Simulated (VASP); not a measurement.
# BaHfTe3 (Pm-3m) in VASP: single point with PBE

Aim: the single point of BaHfTe3 with PBE.

All numbers are computed with VASP 6.6.1; they aren't measurements. Logs are shortened: lines on timing, memory, paths and dates and some standing lists are left out, and cuts for length are marked.

### Step 1. The cell of the first run

The structure is cubic, space group Pm-3m (No. 221). The conventional cell has a = 5.642 Å, b = 5.642 Å, c = 5.642 Å, α = 90.00°, β = 90.00°, γ = 90.00°. Within 5.2 Å of Ba (site symmetry m-3m) lie 12 Te at 3.99 Å and 8 Hf at 4.89 Å. Hf (site symmetry m-3m) has 6 Te at 2.82 Å within 3.7 Å. Within 3.7 Å of Te (site symmetry 4/mmm) lie 2 Hf at 2.82 Å.

### Step 2. Single point, PBE

Contents of INCAR:

```
SYSTEM = BaHfTe3
PREC = Accurate
ENCUT = 500
EDIFF = 1E-6
ISMEAR = 0
SIGMA = 0.05
LREAL = .FALSE.
LASPH = .TRUE.
NELM = 120
ALGO = Normal
ISIF = 2
LWAVE = .FALSE.
LCHARG = .TRUE.
GGA = PE
LELF = .TRUE.
LVHAR = .TRUE.
NBANDS = 27
GGA_COMPAT = .FALSE.
```

Contents of KPOINTS:

```
Automatic mesh
0
G
  4 4 4
  0 0 0
```

Contents of POSCAR:

```
BaHfTe3
1.0
    5.6417148871      0.0000000000      0.0000000000
    0.0000000000      5.6417148871      0.0000000000
    0.0000000000      0.0000000000      5.6417148871
Ba Hf Te
1 1 3
Direct
    0.0000000000      0.0000000000      0.0000000000
    0.5000000000      0.5000000000      0.5000000000
    0.5000000000      0.5000000000      0.0000000000
    0.5000000000      0.0000000000      0.5000000000
    0.0000000000      0.5000000000      0.5000000000
```

Potentials or basis: VASP PAW PBE potentials, release 64 (Ba_sv, Hf_pv, Te).

On the command line:

```console
> cat potpaw_PBE.64/Ba_sv/POTCAR potpaw_PBE.64/Hf_pv/POTCAR potpaw_PBE.64/Te/POTCAR > POTCAR
> mpirun -np 1 vasp_std > vasp.out
```

OUTCAR:

```text
SYSTEM = BaHfTe3
   PREC = Accurate
   ENCUT = 500
   EDIFF = 1E-6
   ISMEAR = 0
   LREAL = .FALSE.
   LASPH = .TRUE.
   NELM = 120
   ISIF = 2
   GGA = PE

 ion  position               nearest neighbor table
   1  0.000  0.000  0.000-   3 3.99   4 3.99   5 3.99   4 3.99   5 3.99   3 3.99   5 3.99   5 3.99
                             3 3.99   4 3.99   4 3.99   3 3.99
   2  0.500  0.500  0.500-   3 2.82   4 2.82   5 2.82   3 2.82   4 2.82   5 2.82
   3  0.500  0.500  0.000-   2 2.82   2 2.82   1 3.99   1 3.99   1 3.99   1 3.99
   4  0.500  0.000  0.500-   2 2.82   2 2.82   1 3.99   1 3.99   1 3.99   1 3.99
   5  0.000  0.500  0.500-   2 2.82   2 2.82   1 3.99   1 3.99   1 3.99   1 3.99

  LATTYP: Found a simple cubic cell.
 ALAT       =     5.6417148871

  Lattice vectors:

 A1 = (   5.6417148871,   0.0000000000,   0.0000000000)
 A2 = (   0.0000000000,   5.6417148871,   0.0000000000)
 A3 = (   0.0000000000,   0.0000000000,   5.6417148871)

Analysis of symmetry for initial positions (statically):
=====================================================================
 Subroutine PRICEL returns:
 Original cell was already a primitive cell.

 Routine SETGRP: Setting up the symmetry group for a
 simple cubic supercell.

 Subroutine GETGRP returns: Found 48 space group operations
 (whereof 48 operations were pure point group operations)
 out of a pool of 48 trial point group operations.

The static configuration has the point symmetry O_h .

Analysis of symmetry for dynamics (positions and initial velocities):
=====================================================================
 Subroutine PRICEL returns:
 Original cell was already a primitive cell.

 Routine SETGRP: Setting up the symmetry group for a
 simple cubic supercell.

 Subroutine GETGRP returns: Found 48 space group operations
 (whereof 48 operations were pure point group operations)
 out of a pool of 48 trial point group operations.

The dynamic configuration has the point symmetry O_h .

 Subroutine INISYM returns: Found 48 space group operations
 (whereof 48 operations are pure point group operations),
 and found     1 'primitive' translations

----------------------------------------------------------------------------------------

                                     Primitive cell

  volume of cell :     179.5698

  direct lattice vectors                    reciprocal lattice vectors
     5.641714887  0.000000000  0.000000000     0.177251070  0.000000000  0.000000000
     0.000000000  5.641714887  0.000000000     0.000000000  0.177251070  0.000000000
     0.000000000  0.000000000  5.641714887     0.000000000  0.000000000  0.177251070

  length of vectors
     5.641714887  5.641714887  5.641714887     0.177251070  0.177251070  0.177251070

  position of ions in fractional coordinates (direct lattice)
     0.000000000  0.000000000  0.000000000
     0.500000000  0.500000000  0.500000000
     0.500000000  0.500000000  0.000000000
     0.500000000  0.000000000  0.500000000
     0.000000000  0.500000000  0.500000000

  ion indices of the primitive-cell ions
   primitive index   ion index
                 1           1
                 2           2
                 3           3
                 4           4
                 5           5

----------------------------------------------------------------------------------------

 KPOINTS: Automatic mesh

Automatic generation of k-mesh.
 Grid dimensions read from file:
 generate k-points for:    4    4    4

 Generating k-lattice:

  Cartesian coordinates                     Fractional coordinates (reciprocal lattice)
     0.044312767  0.000000000  0.000000000     0.250000000  0.000000000  0.000000000
     0.000000000  0.044312767  0.000000000     0.000000000  0.250000000  0.000000000
     0.000000000  0.000000000  0.044312767     0.000000000  0.000000000  0.250000000

  Length of vectors
     0.044312767  0.044312767  0.044312767

  Shift w.r.t. Gamma in fractional coordinates (k-lattice)
     0.000000000  0.000000000  0.000000000

 Subroutine IBZKPT returns following result:
 ===========================================

 Found     10 irreducible k-points:

 Following reciprocal coordinates:
            Coordinates               Weight
  0.000000  0.000000  0.000000      1.000000
  0.250000  0.000000  0.000000      6.000000
  0.500000  0.000000  0.000000      3.000000
  0.250000  0.250000  0.000000     12.000000
  0.500000  0.250000  0.000000     12.000000
  0.500000  0.500000  0.000000      3.000000
  0.250000  0.250000  0.250000      8.000000
  0.500000  0.250000  0.250000     12.000000
  0.500000  0.500000  0.250000      6.000000
  0.500000  0.500000  0.500000      1.000000
   k-points           NKPTS =     10   k-points in BZ     NKDIM =     10   number of bands    NBANDS=     27
   number of dos      NEDOS =    301   number of ions     NIONS =      5
   total plane-waves  NPLWV =  74088
   dimension x,y,z NGX =    42 NGY =   42 NGZ =   42
   dimension x,y,z NGXF=    84 NGYF=   84 NGZF=   84
   ions per type =               1   1   3
   NGX,Y,Z   is equivalent  to a cutoff of  12.38, 12.38, 12.38 a.u.
   NGXF,Y,Z  is equivalent  to a cutoff of  24.75, 24.75, 24.75 a.u.
 SYSTEM =  BaHfTe3
   PREC   = accura    normal or accurate (medium, high low for compatibility)
   ISTART =      0    job   : 0-new  1-cont  2-samecut
   ICHARG =      2    charge: 1-file 2-atom 10-const
   ISPIN  =      1    spin polarized calculation?
   LNONCOLLINEAR =      F non collinear calculations
   LSORBIT =      F    spin-orbit coupling
   LASPH  =      T    aspherical Exc in radial PAW
   ENCUT  =  500.0 eV  36.75 Ry    6.06 a.u.  10.29 10.29 10.29*2*pi/ulx,y,z
   NELM   =    120;   NELMIN=  2; NELMDL= -5     # of ELM steps
   EDIFF  = 0.1E-05   stopping-criterion for ELM
   LREAL  =      F    real-space projection
   EDIFFG = 0.1E-04   stopping-criterion for IOM
   NSW    =      0    number of steps for IOM
   IBRION =     -1    ionic relax: 0-MD 1-quasi-New 2-CG
   NFREE  =      0    steps in history (QN), initial steepest desc. (CG)
   ISIF   =      2    stress and relaxation
   ISYM   =      2    0-nonsym 1-usesym 2-fastsym
   POTIM  = 0.5000    time-step for ionic-motion
   TEBEG  =    0.0;   TEEND  =   0.0 temperature during run
   PSTRESS=    0.0 pullay stress
   NELECT =      38.0000    total number of electrons
   NUPDOWN=      -1.0000    fix difference up-down
   EMIN   =  10.00;   EMAX   =-10.00  energy-range for DOS
   EFERMI =   0.00;   METHOD = LEGACY
   ISMEAR =     0;   SIGMA  =   0.05  broadening in eV -4-tet -1-fermi 0-gaus
   EFERMI_NEDOS =   21; number of points for ismear=-14 and -15
   IALGO  =     38    algorithm
   IMIX   =      4    mixing-type and parameters
     AMIX     =   0.40;   BMIX     =  1.00
     AMIX_MAG =   1.60;   BMIX_MAG =  1.00
  volume/ion in A,a.u.               =      35.91       242.36
  Fermi-wavevector in a.u.,A,eV,Ry     =   0.975570  1.843559 12.949153  0.951736
  Thomas-Fermi vector in A             =   2.106120
   LORBIT       =      0    0 simple, 1 ext, 2 COOP (PROOUT), +10 PAW based schemes
   GGA     = PE    functional components
   LHFCALC =     F    Hartree Fock is set to
   AEXX    =    0.0000 exact exchange contribution
   IVDW    =     0    specifies the selected vdW correction
   LEPSILON=     F    determine dielectric tensor
   LRPA    =     F    only Hartree local field effects (RPA)
 non-spin polarized calculation
 Gauss-broadening in eV      SIGMA  =   0.05
  energy-cutoff  :      500.00
  volume of cell :      179.57
 maximum number of plane-waves:      4632
 NGX is ok and might be reduce to    42
   NGX = 21   NGY = 21   NGZ = 21

 number of electron      38.0000004 magnetization

 Free energy of the ion-electron system (eV)
  ---------------------------------------------------
  ext. energy  EPLUGINS =         0.00000000
  ---------------------------------------------------
  free energy    TOTEN  =       -26.40535018 eV

  energy without entropy =      -26.40018470  energy(sigma->0) =      -26.40276744

 E-fermi :   4.4896     XC(G=0):  -8.8738

 val. band max:        4.4710568790   @ k =   0.2500   0.0000   0.0000
 cond. band min:       4.5077387424   @ k =   0.5000   0.5000   0.2500
 fundamental gap:      0.0366818634
 Fermi energy:         4.4896494890

 k-point     1 :       0.0000    0.0000    0.0000
  band No.  band energies     occupation
      1     -27.3285      2.00000
      2     -27.3285      2.00000
      3     -27.3285      2.00000
      4     -24.3959      2.00000
      5      -9.5039      2.00000
      6      -9.5039      2.00000
[... 19 lines left out ...]
     26       6.8010      0.00000
     27       6.8010      0.00000

 k-point     2 :       0.2500    0.0000    0.0000
  band No.  band energies     occupation
      1     -27.3284      2.00000
      2     -27.3284      2.00000
      3     -27.3277      2.00000
      4     -24.3956      2.00000
      5      -9.5383      2.00000
      6      -9.5016      2.00000
[... 19 lines left out ...]
     26       7.0456      0.00000
     27       7.2209      0.00000

 k-point     3 :       0.5000    0.0000    0.0000
  band No.  band energies     occupation
      1     -27.3283      2.00000
      2     -27.3283      2.00000
      3     -27.3270      2.00000
      4     -24.3953      2.00000
      5      -9.5711      2.00000
      6      -9.4994      2.00000
[... 19 lines left out ...]
     26       7.2152      0.00000
     27       8.0305      0.00000

 k-point     4 :       0.2500    0.2500    0.0000
  band No.  band energies     occupation
      1     -27.3283      2.00000
      2     -27.3276      2.00000
      3     -27.3276      2.00000
      4     -24.3953      2.00000
      5      -9.5361      2.00000
      6      -9.5235      2.00000
[... 19 lines left out ...]
     26       7.5542      0.00000
     27       7.5651      0.00000
[... 96 lines left out ...]
      4     -24.3948      2.00000
      5      -9.5455      2.00000
      6      -9.5193      2.00000
[... 19 lines left out ...]
     26       7.9883      0.00000
     27       8.0704      0.00000

 k-point     9 :       0.5000    0.5000    0.2500
  band No.  band energies     occupation
      1     -27.3273      2.00000
      2     -27.3267      2.00000
      3     -27.3267      2.00000
      4     -24.3946      2.00000
      5      -9.5339      2.00000
      6      -9.5339      2.00000
[... 19 lines left out ...]
     26       7.8025      0.00000
     27       7.9575      0.00000

 k-point    10 :       0.5000    0.5000    0.5000
  band No.  band energies     occupation
      1     -27.3266      2.00000
      2     -27.3266      2.00000
      3     -27.3266      2.00000
      4     -24.3943      2.00000
      5      -9.5246      2.00000
      6      -9.5246      2.00000
[... 19 lines left out ...]
     26       6.9962      0.00000
     27       7.7394      0.00000

------------------------ aborting loop because EDIFF is reached ----------------------------------------

  FORCE on cell =-STRESS in cart. coord.  units (eV):
  Direction    XX          YY          ZZ          XY          YZ          ZX
  --------------------------------------------------------------------------------------
  -------------------------------------------------------------------------------------
  Total       -0.0335545     -0.0335545     -0.0335545     -0.0000000     -0.0000000      0.0000000
  in kB       -0.2993838     -0.2993838     -0.2993838     -0.0000000     -0.0000000      0.0000000
  external PRESSURE =      -0.2993838 kB  Pullay stress =       0.0000000 kB

 VOLUME and BASIS-vectors are now :
 -----------------------------------------------------------------------------
  energy-cutoff  :      500.00
  volume of cell :      179.57
      direct lattice vectors                 reciprocal lattice vectors
     5.641714887  0.000000000  0.000000000     0.177251070  0.000000000  0.000000000
     0.000000000  5.641714887  0.000000000     0.000000000  0.177251070  0.000000000
     0.000000000  0.000000000  5.641714887     0.000000000  0.000000000  0.177251070

 POSITION                                       TOTAL-FORCE (eV/Angst)
 -----------------------------------------------------------------------------------
      0.00000      0.00000      0.00000         0.000000      0.000000      0.000000
      2.82086      2.82086      2.82086         0.000000      0.000000      0.000000
      2.82086      2.82086      0.00000         0.000000      0.000000      0.000000
      2.82086      0.00000      2.82086         0.000000      0.000000      0.000000
      0.00000      2.82086      2.82086         0.000000      0.000000      0.000000
 -----------------------------------------------------------------------------------
    total drift:                                0.000000     -0.000000      0.000000

  FREE ENERGIE OF THE ION-ELECTRON SYSTEM (eV)
  ---------------------------------------------------
  free  energy   TOTEN  =       -26.4053501840 eV

  energy  without entropy=      -26.4001846976  energy(sigma->0) =      -26.40276744
```

Wall time 65 s (1 thread of Intel Xeon 8481C, shared host); peak memory 0.27 GiB.

What came out:

```yaml
Free_energy: -26.4054 eV
Pressure: 0.0 GPa
Band_gap_on_the_k_mesh: zero (bands 19 and 20 overlap by 0.20 eV)
```

Levels at points of the mesh, in eV from the Fermi level:
```tsv
k point	band 15	band 16	band 17	band 18	band 19	band 20	band 21	band 22	band 23	band 24
(0.00, 0.00, 0.00)	-1.27	-1.27	-0.38	-0.38	-0.38	-0.09	-0.09	-0.09	1.07	1.33
(0.50, 0.00, 0.00)	-2.55	-2.55	-2.04	-0.85	-0.85	0.07	1.87	1.98	2.09	2.09
(0.50, 0.50, 0.00)	-2.75	-2.56	-1.95	-1.95	-0.06	1.74	1.81	1.92	1.92	2.88
(0.50, 0.50, 0.50)	-3.37	-3.37	0.11	0.11	0.11	1.76	2.22	2.22	2.22	2.51
```

Caveat: spin-orbit coupling is left out, which moves the levels of the heavy elements.

The gap in the log of VASP goes by the Fermi energy; the results here count the filled bands.